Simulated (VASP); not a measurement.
## Cu5C2: single point with PBE

The system is Cu5C2, a slab with vacuum.

```
CELL_PARAMETERS angstrom
2.55600 0.00000 0.00000
-1.27800 2.21356 0.00000
0.00000 0.00000 23.54800
ATOMIC_POSITIONS crystal
Cu 0.00000 0.00000 0.27603
Cu 0.33333 0.66667 0.36466
Cu 0.66667 0.33333 0.45329
Cu 0.00000 0.00000 0.54191
Cu 0.33333 0.66667 0.63054
C 0.33333 0.66667 0.72397
C 0.66667 0.33333 0.72397
```

The cell was built by a generator and needn't be a form met in nature.

| Property | Result |
| --- | --- |
| Program | VASP 6.6.1 |
| Task | single point |
| Functional | PBE |
| Potentials or basis | VASP PAW PBE potentials, release 64 (Cu, C) |
| Cutoff | 520 eV |
| k mesh | 12 × 12 × 1 |
| Occupations | fermi-dirac, width 0.05 eV |
| Spin | no spin polarisation |

- Largest force: 0.586 eV/Å
- Band gap on the k mesh: none (metal or under the smearing width)

Forces in eV/Å, atoms in the order of the input:
```
Cu   0.000  0.000 -0.045
Cu   0.000  0.000  0.001
Cu   0.000  0.000 -0.008
Cu   0.000  0.000  0.170
Cu   0.000  0.000 -0.586
C    0.000  0.000  0.234
C    0.000  0.000  0.235
```

Levels at points of the mesh, in eV from the Fermi level:
```
           k point  band 29  band 30  band 31  band 32  band 33  band 34  band 35  band 36
(0.00, 0.00, 0.00)    -2.03    -1.77    -1.77    -1.60    -1.60    -0.62     1.54     3.67
(0.50, 0.00, 0.00)    -1.33    -0.76     0.06     0.76     1.22     1.54     2.26     4.20
```

Wall time 4.5 min on 1 thread of Intel(R) Xeon(R) Platinum 8488C (Sapphire Rapids), on a shared host, peak memory 0.28 GiB.
